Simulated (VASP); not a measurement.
These are modified Becke-Johnson potential (mBJ), VASP's PBE PAW potentials (set 64) (plane waves; VASP 6.6.1) values and carry that method's errors.

A VASP calculation is set up with these files.

File KPOINTS_OPT:
```
k-points along high-symmetry lines
11
Line-mode
Reciprocal
  0.000000   0.000000   0.000000 ! GAMMA
  0.500000   0.000000   0.500000 ! X

  0.500000   0.000000   0.500000 ! X
  0.625000   0.250000   0.625000 ! U

  0.375000   0.375000   0.750000 ! K
  0.000000   0.000000   0.000000 ! GAMMA

  0.000000   0.000000   0.000000 ! GAMMA
  0.500000   0.500000   0.500000 ! L

  0.500000   0.500000   0.500000 ! L
  0.500000   0.250000   0.750000 ! W

  0.500000   0.250000   0.750000 ! W
  0.500000   0.000000   0.500000 ! X
```

**KPOINTS**
```
Regular mesh
0
gamma
  4 4 4
0 0 0
```

INCAR:
```
SYSTEM = Mg2Ge
METAGGA = MBJ
LREAL = .FALSE.
ISMEAR = 0
SIGMA = 0.05   # width (eV)
NELM = 200   # most electronic steps
LASPH = .TRUE.
LWAVE = .FALSE.
ISIF = 0
LMIXTAU = .TRUE.
ENCUT = 400
LMAXMIX = 4
ALGO = Normal
EDIFF = 1E-6
LCHARG = .FALSE.
PREC = Accurate
```

File POSCAR:
```
Mg2Ge
1.0
  0.0000000000   3.2016581399   3.2016581399
  3.2016581399   0.0000000000   3.2016581399
  3.2016581399   3.2016581399   0.0000000000
Mg Ge
2 1
Cartesian
  4.8024872098   4.8024872098   4.8024872098
  1.6008290700   1.6008290700   1.6008290700
  0.0000000000   0.0000000000   0.0000000000
```

POTCAR, in this order: Mg Ge_d (PBE.64 set). Program: vasp_std. Read from the step before: WAVECAR.

The resulting files:

OSZICAR:
```
       N       E                     dE             d eps       ncg     rms          rms(c)
DAV:   1     0.152571782427E+03    0.15257E+03   -0.20426E+00   238   0.191E+01    0.131E+00
DAV:   2     0.152652985021E+03    0.81203E-01   -0.25428E-01   233   0.546E+00    0.795E-01
DAV:   3     0.152876102227E+03    0.22312E+00   -0.59173E-02   243   0.235E+00    0.311E-01
DAV:   4     0.153058599289E+03    0.18250E+00   -0.26045E-02   208   0.115E+00    0.853E-02
DAV:   5     0.153091946739E+03    0.33347E-01   -0.36050E-02   208   0.147E+00    0.829E-02
DAV:   6     0.153116967125E+03    0.25020E-01   -0.21583E-03   218   0.425E-01    0.731E-02
DAV:   7     0.153139940616E+03    0.22973E-01   -0.29393E-03   208   0.378E-01    0.217E-02
DAV:   8     0.153148713165E+03    0.87725E-02   -0.57369E-04   233   0.213E-01    0.211E-02
DAV:   9     0.153136960238E+03   -0.11753E-01   -0.30824E-04   213   0.141E-01    0.601E-03
DAV:  10     0.153138564394E+03    0.16042E-02   -0.65822E-05   218   0.880E-02    0.390E-03
DAV:  11     0.153137134655E+03   -0.14297E-02   -0.27865E-05   213   0.573E-02    0.774E-04
DAV:  12     0.153137302849E+03    0.16819E-03   -0.15133E-06   232   0.106E-02    0.501E-04
DAV:  13     0.153137133468E+03   -0.16938E-03   -0.46489E-08   124   0.225E-03    0.383E-04
DAV:  14     0.153137116135E+03   -0.17333E-04   -0.50360E-08   119   0.147E-03    0.238E-04
DAV:  15     0.153137031883E+03   -0.84252E-04   -0.54211E-08   114   0.173E-03    0.978E-05
DAV:  16     0.153137083249E+03    0.51366E-04   -0.14171E-08   119   0.923E-04    0.974E-05
DAV:  17     0.153137060141E+03   -0.23108E-04   -0.16909E-09   119   0.303E-04    0.546E-05
DAV:  18     0.153137052131E+03   -0.80103E-05   -0.85048E-10   119   0.470E-04    0.299E-05
DAV:  19     0.153137054026E+03    0.18948E-05   -0.50196E-10   109   0.209E-04    0.196E-05
DAV:  20     0.153137048359E+03   -0.56670E-05   -0.50848E-11   119   0.749E-05    0.790E-06
DAV:  21     0.153137045444E+03   -0.29153E-05   -0.41372E-11   114   0.752E-05    0.602E-06
DAV:  22     0.153137043094E+03   -0.23499E-05   -0.52416E-12   104   0.259E-05    0.273E-06
DAV:  23     0.153137041672E+03   -0.14221E-05   -0.94976E-13   104   0.232E-05    0.206E-06
DAV:  24     0.153137040298E+03   -0.13732E-05   -0.21136E-12   104   0.116E-05    0.351E-07
DAV:  25     0.153137040174E+03   -0.12411E-06   -0.45566E-13   104   0.806E-06
   1 F= 0.15313704E+03 E0= 0.15313704E+03  d E =-.770566E-11
       N       E                     dE             ncg
       N       E                     dE             ncg
       N       E                     dE             ncg
       N       E                     dE             ncg
       N       E                     dE             ncg
       N       E                     dE             ncg
       N       E                     dE             ncg
       N       E                     dE             ncg
       N       E                     dE             ncg
```

**OUTCAR**
```
------------------------ aborting loop because EDIFF is reached ----------------------------------------
  volume of cell :       65.64
      direct lattice vectors                 reciprocal lattice vectors
     0.000000000  3.201658140  3.201658140    -0.156169078  0.156169078  0.156169078
     3.201658140  0.000000000  3.201658140     0.156169078 -0.156169078  0.156169078
     3.201658140  3.201658140  0.000000000     0.156169078  0.156169078 -0.156169078
  FREE ENERGIE OF THE ION-ELECTRON SYSTEM (eV)
  ---------------------------------------------------
  free  energy   TOTEN  =       153.1370401744 eV

  energy  without entropy=      153.1370401744  energy(sigma->0) =      153.13704017

     CMBJ =    1.0000

     CMBJA=   -0.0120

     CMBJB=    1.0230

     CMBJE=    0.5000

    CMBJ =    1.1104
```
(Selected blocks of OUTCAR.)

### OUTCAR
```
 val. band max:        3.2401105977   @ k =   0.0000   0.0000   0.0000

 cond. band min:       3.8053979431   @ k =   0.5000   0.5000   0.0000


 Fermi energy:         3.4562921293

 k-point     1 :       0.0000    0.0000    0.0000
  band No.  band energies     occupation
      1     -20.7331      2.00000
      2     -20.7331      2.00000
      3     -20.7330      2.00000
      4     -20.7096      2.00000
      5     -20.7096      2.00000
      6      -6.3210      2.00000
      7       3.2376      2.00000
      8       3.2376      2.00000
      9       3.2401      2.00000
     10       4.8120      0.00000
     11       6.3502      0.00000
     12       6.3502      0.00000
     13       6.3502      0.00000

 k-point     2 :       0.2500    0.0000    0.0000
  band No.  band energies     occupation
      1     -20.7330      2.00000
      2     -20.7326      2.00000
      3     -20.7324      2.00000
      4     -20.7095      2.00000
      5     -20.7095      2.00000
      6      -5.8434      2.00000
      7       0.4341      2.00000
      8       2.8270      2.00000
      9       2.8296      2.00000
     10       5.0521      0.00000
     11       6.7664      0.00000
     12       6.7696      0.00000
     13       8.3430      0.00000

 k-point     3 :       0.5000    0.0000    0.0000
  band No.  band energies     occupation
      1     -20.7328      2.00000
      2     -20.7321      2.00000
      3     -20.7320      2.00000
      4     -20.7094      2.00000
      5     -20.7094      2.00000
      6      -5.1344      2.00000
      7      -1.3651      2.00000
      8       2.5469      2.00000
      9       2.5499      2.00000
     10       4.6472      0.00000
     11       6.2892      0.00000
     12       6.2931      0.00000
     13       8.5451      0.00000

 k-point     4 :       0.2500    0.2500    0.0000
  band No.  band energies     occupation
      1     -20.7335      2.00000
      2     -20.7321      2.00000
      3     -20.7320      2.00000
...
```

mBJ is a potential without an energy functional, so only the levels count.

The structure comes from a computed database's Mg2Ge entry (Fm-3m); how it stands against other phases isn't given here. It was relaxed first. The k-mesh is coarse (spacing up to 0.42 per Å, 2π included), so the numbers may not be converged in it. The cell's shape comes from a PBE relaxation.
